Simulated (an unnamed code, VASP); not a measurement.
# GaP in two plane-wave programs

Wanted: the spread between two codes on one cell, functional and k mesh. The cell is taken from a series of runs on this material, whose earlier steps may have relaxed, scaled, displaced or heated it; both programs get it as it stands.

Program: the unnamed code. Level of theory: plane waves, with VASP 6.6.1 beside it; LDA. Results are calculated unless marked as measured.

## (1) Starting point

The cell holds 2 atoms: 1 Ga and 1 P. Its edges and angles: a = 3.827 Å, b = 3.769 Å, c = 24.600 Å, α = 90.0°, β = 90.0°, γ = 120.5°. Vacuum lies along c.

Coordinates:

```cif
data_structure
_symmetry_space_group_name_H-M 'P 1'
_symmetry_Int_Tables_number 1
_cell_length_a 3.8266
_cell_length_b 3.7693
_cell_length_c 24.6000
_cell_angle_alpha 90.000
_cell_angle_beta 90.000
_cell_angle_gamma 120.504
_cell_volume 305.71
loop_
_atom_site_label
_atom_site_type_symbol
_atom_site_fract_x
_atom_site_fract_y
_atom_site_fract_z
_atom_site_occupancy
Ga1 Ga 0.33211 0.66422 0.41443 1
P2 P 0.66789 0.33578 0.39858 1
```

## (2) VASP: zone-centre phonons, LDA, pair 1

Second derivatives magnify differences that forces hide, and they need a tight electronic threshold.

Lines of VASP's logs that name or quote its potential files are left out.

INCAR reads:

```
SYSTEM = GaP
PREC = Accurate
ENCUT = 500
EDIFF = 1E-08
NELM = 120
ISMEAR = 0
SIGMA = 0.01
LREAL = .FALSE.
ALGO = Normal
GGA = PW92
NBANDS = 15
LORBIT = 11
LWAVE = .FALSE.
LCHARG = .FALSE.
ISIF = 2
IBRION = 8
LASPH = .TRUE.
GGA_COMPAT = .FALSE.
EFERMI = MIDGAP
NELMDL = -8
KPAR = 2
```

POSCAR reads:

```
GaP
1.0
    3.8265854245      0.0000000000      0.0000000000
   -1.9132927123      3.2476417836      0.0000000000
    0.0000000000      0.0000000000     24.6000000000
Ga P
1 1
Direct
    0.3321083574      0.6642167149      0.4144301254
    0.6678916425      0.3357832851      0.3985780047
```

KPOINTS reads:

```
Automatic mesh
0
Gamma
9 9 1
0 0 0
```

PAW data sets: Ga_d and P (LDA family, release 64).

On the command line:

```console
> mpirun -np 2 vasp_std
```

Numbers of over 12 decimals in the logs are rounded to 6 here.

What it wrote:

```text
[banner, memory and clock lines left out]
running    2 mpi-ranks, on    1 nodes
 distrk:  each k-point on    1 cores,    2 groups
 distr:  one band on    1 cores,    1 groups

 POSCAR found type information on POSCAR GaP
 POSCAR found :  2 types and       2 ions
|                                                                             |
|               ----> ADVICE to this user running VASP <----                  |
|                                                                             |
|     You enforced a specific xc type in the INCAR file but a different       |
|     [... a line on the potential file left out ...]
|     I HOPE YOU KNOW WHAT YOU ARE DOING!                                     |
|                                                                             |

 LDA part: xc-table for (Slater(with rela. corr.)+PW92), standard interpolation
 POSCAR, INCAR and KPOINTS ok, starting setup
 FFT: planning ... GRIDC
 FFT: planning ... GRID_SOFT
 FFT: planning ... GRID
 WAVECAR not read
 entering main loop
       N       E                     dE             d eps       ncg     rms          rms(c)
DAV:   1     0.785951014613E+02    0.78595E+02   -0.72208E+03   902   0.860E+02
DAV:   2    -0.151173134048E+01   -0.80107E+02   -0.76735E+02   918   0.178E+02
DAV:   3    -0.953036548110E+01   -0.80186E+01   -0.79728E+01  1006   0.585E+01
DAV:   4    -0.987231475348E+01   -0.34195E+00   -0.34152E+00  1096   0.129E+01
DAV:   5    -0.987879987529E+01   -0.64851E-02   -0.64840E-02  1030   0.160E+00
DAV:   6    -0.987925136068E+01   -0.45149E-03   -0.45148E-03  1126   0.375E-01
DAV:   7    -0.987925505648E+01   -0.36958E-05   -0.36955E-05  1065   0.393E-02
DAV:   8    -0.987925519961E+01   -0.14313E-06   -0.14315E-06  1161   0.844E-03    0.473E+00
DAV:   9    -0.938531661409E+01    0.49394E+00   -0.93329E-01  1077   0.141E+01    0.306E+00
DAV:  10    -0.931029090291E+01    0.75026E-01   -0.36275E-01  1037   0.376E+00    0.918E-01
DAV:  11    -0.930225838808E+01    0.80325E-02   -0.40065E-02  1023   0.235E+00    0.411E-01
DAV:  12    -0.930060537807E+01    0.16530E-02   -0.63141E-03  1072   0.717E-01    0.161E-01
DAV:  13    -0.930055644072E+01    0.48937E-04   -0.80394E-04  1153   0.288E-01    0.793E-02
DAV:  14    -0.930040718217E+01    0.14926E-03   -0.96610E-04   983   0.226E-01    0.576E-02
[...]
DAV:  23    -0.930196829387E+01   -0.14169E-04   -0.95249E-07   946   0.335E-03    0.170E-03
DAV:  24    -0.930196918952E+01   -0.89566E-06   -0.30223E-08   967   0.145E-03    0.129E-03
DAV:  25    -0.930197108895E+01   -0.18994E-05   -0.53689E-08   904   0.896E-04    0.412E-04
DAV:  26    -0.930197150635E+01   -0.41740E-06   -0.90355E-09   816   0.488E-04    0.240E-04
DAV:  27    -0.930197173469E+01   -0.22834E-06   -0.42351E-09   725   0.401E-04    0.142E-04
DAV:  28    -0.930197178770E+01   -0.53006E-07   -0.73926E-10   718   0.196E-04    0.962E-05
DAV:  29    -0.930197182072E+01   -0.33022E-07   -0.50683E-10   718   0.132E-04    0.555E-05
DAV:  30    -0.930197183026E+01   -0.95370E-08   -0.10084E-10   690   0.887E-05
   1 F= -.93019718E+01 E0= -.93019718E+01  d E =0.000000E+00
 Linear response reoptimize wavefunctions to high precision
DAV:   1    -0.930197183426E+01   -0.40018E-08    0.50688E-12   725   0.415E-05
DAV:   2    -0.930197183426E+01    0.36380E-11    0.62231E-11   767   0.216E-05
 Linear response DOF=           6
 Linear response progress:
  Degree of freedom:   1/  6
       N       E                     dE             d eps       ncg     rms          rms(c)
RMM:   1    -0.169537497571E+00   -0.16954E+00   -0.22714E-02  1518   0.835E+00
RMM:   2    -0.166952175868E+00    0.25853E-02   -0.39490E-02  2416   0.151E+00    0.806E-02
RMM:   3    -0.166879681789E+00    0.72494E-04   -0.28512E-03  2539   0.370E-01    0.643E-02
RMM:   4    -0.166713152364E+00    0.16653E-03   -0.32913E-04  2588   0.139E-01    0.120E-02
RMM:   5    -0.166689229842E+00    0.23923E-04   -0.61353E-05  2670   0.539E-02    0.406E-03
RMM:   6    -0.166673668147E+00    0.15562E-04   -0.13833E-05  2699   0.239E-02    0.112E-03
RMM:   7    -0.166673332549E+00    0.33560E-06   -0.36367E-06  2679   0.108E-02    0.567E-04
RMM:   8    -0.166670437742E+00    0.28948E-05   -0.76535E-07  2702   0.517E-03    0.102E-04
RMM:   9    -0.166669936575E+00    0.50117E-06   -0.22797E-07  2722   0.254E-03    0.747E-05
RMM:  10    -0.166669786135E+00    0.15044E-06   -0.59002E-08  2713   0.131E-03    0.276E-05
RMM:  11    -0.166669645122E+00    0.14101E-06   -0.11240E-08  2694   0.688E-04    0.129E-05
RMM:  12    -0.166669601407E+00    0.43715E-07   -0.44677E-08  2655   0.368E-04    0.535E-06
RMM:  13    -0.166669561017E+00    0.40389E-07   -0.39029E-08  2588   0.206E-04    0.272E-06
RMM:  14    -0.166669560449E+00    0.56833E-09   -0.26565E-08  2574   0.120E-04    0.216E-06
 first order change of Fermi-energy   0.11517E-03
 force on displaced ion       1 direction 1 : -15.608   0.005  -0.000
 Linear response progress:
  Degree of freedom:   2/  6
       N       E                     dE             d eps       ncg     rms          rms(c)
RMM:   1    -0.169476139159E+00   -0.16948E+00   -0.18703E-02   922   0.840E+00
RMM:   2    -0.166699127785E+00    0.27770E-02   -0.40326E-02  1440   0.155E+00    0.788E-02
RMM:   3    -0.166647932430E+00    0.51195E-04   -0.30531E-03  1558   0.383E-01    0.639E-02
[...]
Linear response progress:
  Degree of freedom:   3/  6
       N       E                     dE             d eps       ncg     rms          rms(c)
RMM:   1    -0.176424631985E+00   -0.17642E+00    0.43622E-01   927   0.103E+01
RMM:   2    -0.178100143287E+00   -0.16755E-02   -0.22808E-02  1328   0.131E+00    0.586E-02
RMM:   3    -0.178688067599E+00   -0.58792E-03   -0.54237E-03  1456   0.490E-01    0.391E-02
RMM:   4    -0.178710261958E+00   -0.22194E-04   -0.12509E-03  1548   0.193E-01    0.133E-02
RMM:   5    -0.178725337425E+00   -0.15075E-04   -0.64930E-05  1626   0.533E-02    0.606E-03
RMM:   6    -0.178737002107E+00   -0.11665E-04   -0.75633E-06  1597   0.208E-02    0.214E-03
RMM:   7    -0.178738495646E+00   -0.14935E-05   -0.12167E-06  1519   0.967E-03    0.127E-03
RMM:   8    -0.178744302044E+00   -0.58064E-05   -0.42761E-07  1672   0.460E-03    0.496E-04
RMM:   9    -0.178747730033E+00   -0.34280E-05   -0.27442E-07  1508   0.236E-03    0.459E-04
RMM:  10    -0.178748913451E+00   -0.11834E-05   -0.20332E-07  1528   0.119E-03    0.264E-04
RMM:  11    -0.178749818484E+00   -0.90503E-06   -0.11370E-07  1471   0.121E-03    0.110E-04
RMM:  12    -0.178750307015E+00   -0.48853E-06   -0.46684E-08  1552   0.559E-04    0.113E-04
RMM:  13    -0.178750533965E+00   -0.22695E-06   -0.70017E-09  1472   0.253E-04    0.469E-05
RMM:  14    -0.178750369989E+00    0.16398E-06   -0.20094E-08  1513   0.256E-04    0.199E-05
RMM:  15    -0.178750358700E+00    0.11289E-07   -0.14432E-09  1505   0.940E-05    0.129E-05
RMM:  16    -0.178750412492E+00   -0.53792E-07   -0.14023E-09  1450   0.112E-04    0.123E-05
RMM:  17    -0.178750454261E+00   -0.41769E-07   -0.54339E-11  1475   0.482E-05    0.749E-06
RMM:  18    -0.178750432840E+00    0.21421E-07   -0.11065E-10  1481   0.608E-05    0.468E-06
RMM:  19    -0.178750417374E+00    0.15465E-07   -0.14579E-11  1478   0.381E-05    0.358E-06
RMM:  20    -0.178750443996E+00   -0.26621E-07   -0.68169E-11  1473   0.341E-05    0.249E-06
RMM:  21    -0.178750440413E+00    0.35829E-08   -0.12682E-10  1546   0.270E-05    0.201E-06
 first order change of Fermi-energy  -0.10350E+00
 force on displaced ion       1 direction 3 :  -0.000   0.073  -1.452
 Linear response progress:
  Degree of freedom:   4/  6
       N       E                     dE             d eps       ncg     rms          rms(c)
RMM:   1    -0.527433827959E-01   -0.52743E-01    0.40857E-03  2967   0.209E+00
RMM:   2    -0.482730799826E-01    0.44703E-02   -0.96651E-03  2289   0.723E-01    0.143E-01
RMM:   3    -0.485519608207E-01   -0.27888E-03   -0.10290E-03  2414   0.258E-01    0.720E-02
RMM:   4    -0.488754382265E-01   -0.32348E-03   -0.19881E-04  2401   0.949E-02    0.121E-02
RMM:   5    -0.488642500984E-01    0.11188E-04   -0.14112E-05  2645   0.292E-02    0.767E-03
RMM:   6    -0.488386040704E-01    0.25646E-04   -0.37275E-06  2543   0.117E-02    0.248E-03
RMM:   7    -0.488619662175E-01   -0.23362E-04   -0.91904E-07  2581   0.600E-03    0.103E-03
RMM:   8    -0.488605303507E-01    0.14359E-05   -0.96297E-08  2683   0.204E-03    0.271E-04
RMM:   9    -0.488604953555E-01    0.34995E-07   -0.27450E-08  2664   0.754E-04    0.125E-04
RMM:  10    -0.488600565597E-01    0.43880E-06   -0.84991E-09  2555   0.367E-04    0.303E-05
RMM:  11    -0.488603273822E-01   -0.27082E-06   -0.26913E-09  2615   0.169E-04    0.775E-06
RMM:  12    -0.488603547999E-01   -0.27418E-07   -0.24431E-10  2616   0.783E-05    0.402E-06
RMM:  13    -0.488603543850E-01    0.41493E-09   -0.18271E-10  2612   0.413E-05    0.143E-06
 first order change of Fermi-energy  -0.40783E-03
 force on displaced ion       2 direction 1 : -15.620   0.007  -0.001
 Linear response progress:
  Degree of freedom:   5/  6
       N       E                     dE             d eps       ncg     rms          rms(c)
RMM:   1    -0.517473113152E-01   -0.51747E-01    0.92344E-03  1783   0.209E+00
RMM:   2    -0.480617114512E-01    0.36856E-02   -0.11349E-02  1403   0.732E-01    0.141E-01
RMM:   3    -0.482288350160E-01   -0.16712E-03   -0.11354E-03  1474   0.263E-01    0.708E-02
RMM:   4    -0.485404965398E-01   -0.31166E-03   -0.20096E-04  1475   0.934E-02    0.120E-02
RMM:   5    -0.485383952082E-01    0.21013E-05   -0.14955E-05  1613   0.291E-02    0.790E-03
RMM:   6    -0.485147788586E-01    0.23616E-04   -0.45787E-06  1553   0.118E-02    0.249E-03
RMM:   7    -0.485370944804E-01   -0.22316E-04   -0.11563E-06  1550   0.633E-03    0.112E-03
RMM:   8    -0.485365867114E-01    0.50777E-06   -0.32353E-07  1595   0.257E-03    0.376E-04
RMM:   9    -0.485363672907E-01    0.21942E-06   -0.66601E-08  1659   0.954E-04    0.168E-04
RMM:  10    -0.485359345308E-01    0.43276E-06   -0.89482E-09  1472   0.449E-04    0.460E-05
RMM:  11    -0.485362325785E-01   -0.29805E-06   -0.84465E-09  1569   0.201E-04    0.921E-06
RMM:  12    -0.485362590126E-01   -0.26434E-07   -0.21350E-09  1530   0.984E-05    0.238E-05
RMM:  13    -0.485362693790E-01   -0.10366E-07   -0.90149E-10  1623   0.489E-05    0.525E-06
RMM:  14    -0.485362759786E-01   -0.65996E-08   -0.37820E-10  1481   0.334E-05    0.267E-06
 first order change of Fermi-energy  -0.13659E+00
 force on displaced ion       2 direction 2 :   0.000 -15.774   0.066
 Linear response progress:
  Degree of freedom:   6/  6
       N       E                     dE             d eps       ncg     rms          rms(c)
RMM:   1    -0.687125263968E-01   -0.68713E-01    0.39556E-02  1625   0.139E+00
RMM:   2    -0.687590797940E-01   -0.46553E-04   -0.39568E-03  1404   0.398E-01    0.552E-02
RMM:   3    -0.688329938112E-01   -0.73914E-04   -0.38990E-04  1532   0.135E-01    0.368E-02
RMM:   4    -0.688590276893E-01   -0.26034E-04   -0.43933E-05  1626   0.465E-02    0.241E-02
RMM:   5    -0.688708383156E-01   -0.11811E-04   -0.12165E-05  1608   0.212E-02    0.264E-03
RMM:   6    -0.688613160919E-01    0.95222E-05   -0.15505E-06  1464   0.887E-03    0.177E-03
RMM:   7    -0.688607501530E-01    0.56594E-06   -0.32452E-07  1610   0.355E-03    0.738E-04
RMM:   8    -0.688618180403E-01   -0.10679E-05   -0.13172E-07  1491   0.178E-03    0.296E-04
RMM:   9    -0.688605225839E-01    0.12955E-05   -0.71796E-08  1597   0.100E-03    0.402E-04
RMM:  10    -0.688586772478E-01    0.18453E-05   -0.70057E-08  1477   0.711E-04    0.112E-04
RMM:  11    -0.688586844046E-01   -0.71568E-08   -0.23671E-08  1628   0.374E-04    0.623E-05
 first order change of Fermi-energy   0.11326E+00
 force on displaced ion       2 direction 3 :  -0.000   0.069  -1.459
 Linear response finished
```

OUTCAR, selected parts (step 2):

```text
ion  position               nearest neighbor table
   1  0.332  0.664  0.414-   2 2.22   2 2.22   2 2.22
   2  0.668  0.336  0.399-   1 2.22   1 2.22   1 2.22

  LATTYP: Found a base centered orthorhombic cell.
 ALAT       =     3.8265854245
 B/A-ratio  =     1.6974097914
 C/A-ratio  =     6.4287079135

 Subroutine GETGRP returns: Found  2 space group operations
 (whereof  2 operations were pure point group operations)

The static configuration has the point symmetry C_1h.

 Found     25 irreducible k-points:

   k-points           NKPTS =     25   k-points in BZ     NKDIM =     25   number of bands    NBANDS=     15

   dimension x,y,z NGX =    28 NGY =   28 NGZ =  180
   dimension x,y,z NGXF=    56 NGYF=   56 NGZF=  360

   ENCUT  =  500.0 eV  36.75 Ry    6.06 a.u.   6.98  6.87 44.85*2*pi/ulx,y,z

   NELECT =      18.0000    total number of electrons

 k-points in reciprocal lattice and weights: Automatic mesh
   0.00000000  0.00000000  0.00000000       0.012
   0.11111111  0.00000000  0.00000000       0.049
   0.22222222  0.00000000  0.00000000       0.049
   0.33333333  0.00000000  0.00000000       0.049
   0.44444444  0.00000000  0.00000000       0.049
   0.00000000  0.11111111  0.00000000       0.025
   0.11111111  0.11111111  0.00000000       0.049
   0.22222222  0.11111111  0.00000000       0.049
   0.33333333  0.11111111  0.00000000       0.049
[...]
0.00000000  0.44444444  0.00000000       0.025
   0.11111111  0.44444444  0.00000000       0.025

 average (electrostatic) potential at core
       1 -75.2029       2 -92.8881

  Total        0.3926571      1.0999415     -0.0066473     -0.0000000     -0.0001770      0.0000000
  in kB        2.0578296      5.7645516     -0.0348368     -0.0000000     -0.0009276      0.0000000
  external PRESSURE =       2.5958482 kB  Pullay stress =       0.0000000 kB

  energy-cutoff  :      500.00
  volume of cell :      305.71
      direct lattice vectors                 reciprocal lattice vectors
     3.826585425  0.000000000  0.000000000     0.261329590  0.153957866  0.000000000
    -1.913292712  3.247641784  0.000000000     0.000000000  0.307915733  0.000000000
     0.000000000  0.000000000 24.600000000     0.000000000  0.000000000  0.040650407

 POSITION                                       TOTAL-FORCE (eV/Angst)
 -----------------------------------------------------------------------------------
     -0.00000      2.15714     10.19498        -0.000000      0.000459      0.003407
      1.91329      1.09050      9.80502         0.000000     -0.000459     -0.003407
 -----------------------------------------------------------------------------------
    total drift:                                0.000000      0.000690     -0.000448

 Eigenvectors and eigenvalues of the dynamical matrix
 ----------------------------------------------------

   1 f  =   13.404439 THz    84.222574 2PiTHz  447.123954 cm-1    55.436280 meV
             X         Y         Z           dx          dy          dz
     -0.000000  2.157138 10.194981     0.000000   -0.554322    0.002724
      1.913293  1.090504  9.805019    -0.000000    0.832288   -0.003995

   2 f  =   13.340282 THz    83.819463 2PiTHz  444.983906 cm-1    55.170948 meV
             X         Y         Z           dx          dy          dz
     -0.000000  2.157138 10.194981    -0.554461   -0.000000    0.000000
      1.913293  1.090504  9.805019     0.832210    0.000000   -0.000000

   3 f  =    4.074568 THz    25.601266 2PiTHz  135.912959 cm-1    16.851052 meV
             X         Y         Z           dx          dy          dz
     -0.000000  2.157138 10.194981    -0.000000   -0.002027   -0.553668
      1.913293  1.090504  9.805019    -0.000000    0.004459    0.832723

   4 f/i=    0.002445 THz     0.015362 2PiTHz    0.081553 cm-1     0.010111 meV
             X         Y         Z           dx          dy          dz
     -0.000000  2.157138 10.194981     0.832210   -0.000000    0.000000
      1.913293  1.090504  9.805019     0.554461   -0.000000    0.000000

   5 f/i=    0.002817 THz     0.017702 2PiTHz    0.093977 cm-1     0.011652 meV
             X         Y         Z           dx          dy          dz
     -0.000000  2.157138 10.194981    -0.000000   -0.505121    0.661557
      1.913293  1.090504  9.805019    -0.000000   -0.336472    0.440434

   6 f/i=    0.006707 THz     0.042139 2PiTHz    0.223710 cm-1     0.027736 meV
             X         Y         Z           dx          dy          dz
     -0.000000  2.157138 10.194981    -0.000000   -0.661495   -0.505754
      1.913293  1.090504  9.805019    -0.000000   -0.440525   -0.335521

 ELASTIC MODULI CONTR FROM IONIC RELAXATION (kBar)
 Direction    XX          YY          ZZ          XY          YZ          ZX
 --------------------------------------------------------------------------------
 XX         -82.8777      8.8672     -6.3145      0.0000    -20.3435      0.0000
 YY           8.8672    -98.0120     -6.3443      0.0000     23.2107     -0.0000
 ZZ          -6.3145     -6.3443     -0.9888      0.0000     -0.0287      0.0000
 XY           0.0000      0.0000      0.0000    -41.2323     -0.0000    -23.0918
 YZ         -20.3435     23.2107     -0.0287     -0.0000     -9.5518      0.0000
 ZX           0.0000     -0.0000      0.0000    -23.0918      0.0000    -12.9324
 --------------------------------------------------------------------------------
```

[end of part 1 of 2]

[Lines on the potential files, build, host, timing and source positions are cut from VASP's logs without a mark.]

[Logs are printed without paths, hosts, clocks, repeated set-up lines and the standing remarks that a program may print on its own settings, such as how far it seeks lower states.]

[Hosts, paths, dates, database ids (printed as entryN), source tags and the programs' standing remarks are cut or masked in the printed files.]

[VASP runs that did not converge can be left out without a line of their own.]
